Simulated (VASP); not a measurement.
Input:

```yaml
crystal:
  lattice:
    - [1.78229, -3.08701, 0.00000]
    - [1.78229, 3.08701, 0.00000]
    - [0.00000, 0.00000, 5.31109]
  atoms:
    - { symbol: Mn, position: [0.00000, 0.00000, 0.50000], spin: 2.4 }
    - { symbol: Mn, position: [0.00000, 0.00000, 0.00000], spin: 2.4 }
    - { symbol: As, position: [0.33333, 0.66667, 0.25000], spin: -0.1 }
    - { symbol: As, position: [0.66667, 0.33333, 0.75000], spin: -0.1 }
```

These are AM05 GGA, VASP's PBE PAW potentials (set 64) (plane waves; VASP) values and carry that method's errors. Run with 520 eV cut-off, 11×11×7 Γ-centred mesh, tetrahedra with Blöchl corrections, potentials Mn_pv As.

Q: What does the run give for the cell moment, energy per atom (σ→0), band gap (on the k-mesh) with the smallest direct gap where there is one?

A: 
```yaml
band gap (on the k-mesh): none (metal, semimetal or under 0.01 eV)
cell_moment: 4.78 μB
energy per atom (σ→0): -7.368 eV/atom
```

Q: Give the moment on each site (PAW-sphere projection).

A: 
| site | moment (μB) |
|---|---|
| Mn1 | 2.43 |
| Mn2 | 2.43 |
| As3 | -0.09 |
| As4 | -0.09 |

The compound is MnAs in the NiAs type structure. It was relaxed first, which changed the volume by -14 %.
